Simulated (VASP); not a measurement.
NbN (rock salt) is relaxed at rising pressure, each step from the one before. Symmetry mostly holds the structure type, and other phases were not tried. The mesh follows the cell, and a change of mesh leaves a small step in the series.

Here is the system:

Space group Fm-3m (No. 225); a = 4.4185 Å, b = 4.4185 Å, c = 4.4185 Å, α = 90.00°, β = 90.00°, γ = 90.00°

| atom | site | symmetry | x | y | z |
|---|---|---|---|---|---|
| Nb | 4a | m-3m | 0.0000 | 0.0000 | 0.0000 |
| N | 4b | m-3m | 0.5000 | 0.5000 | 0.5000 |
(The calculation used a cell of 2 atoms; values per cell refer to that cell.)

Method: PBE GGA, VASP's PBE PAW potentials (set 64) (plane waves; VASP 6.6.1). Numerical set-up: 620 eV cut-off, 14×14×14 Γ-centred mesh, first-order Methfessel-Paxton smearing of 0.10 eV, potentials Nb_sv N.

```json
[
 {"P (GPa)": "0", "V (Å³/atom)": "10.78", "H − H(0) (eV/atom)": "0.000", "space group": "Fm-3m", "gap on the mesh (eV)": "0.00", "k-mesh": "14×14×14"},
 {"P (GPa)": "5", "V (Å³/atom)": "___", "H − H(0) (eV/atom)": "___", "space group": "Fm-3m", "gap on the mesh (eV)": "0.00", "k-mesh": "14×14×14"},
 {"P (GPa)": "10", "V (Å³/atom)": "10.46", "H − H(0) (eV/atom)": "0.663", "space group": "Fm-3m", "gap on the mesh (eV)": "0.00", "k-mesh": "14×14×14"},
 {"P (GPa)": "20", "V (Å³/atom)": "___", "H − H(0) (eV/atom)": "___", "space group": "Fm-3m", "gap on the mesh (eV)": "0.00", "k-mesh": "14×14×14"},
 {"P (GPa)": "30", "V (Å³/atom)": "9.94", "H − H(0) (eV/atom)": "1.932", "space group": "Fm-3m", "gap on the mesh (eV)": "0.00", "k-mesh": "15×15×15"},
 {"P (GPa)": "45", "V (Å³/atom)": "9.62", "H − H(0) (eV/atom)": "2.848", "space group": "Fm-3m", "gap on the mesh (eV)": "0.00", "k-mesh": "15×15×15"}
]
```

Task: Some entries are withheld; supply them.

Result: 
- 20, V (Å³/atom): 10.18
- 20, H − H(0) (eV/atom): 1.308
- 5, V (Å³/atom): 10.61
- 5, H − H(0) (eV/atom): 0.334

Pressures at which the relaxation failed are left out.

The compound is NbN in the rock salt structure, the cubic δ form, which competes with hexagonal ones. VASP warned that the highest band is occupied, so more bands are needed.
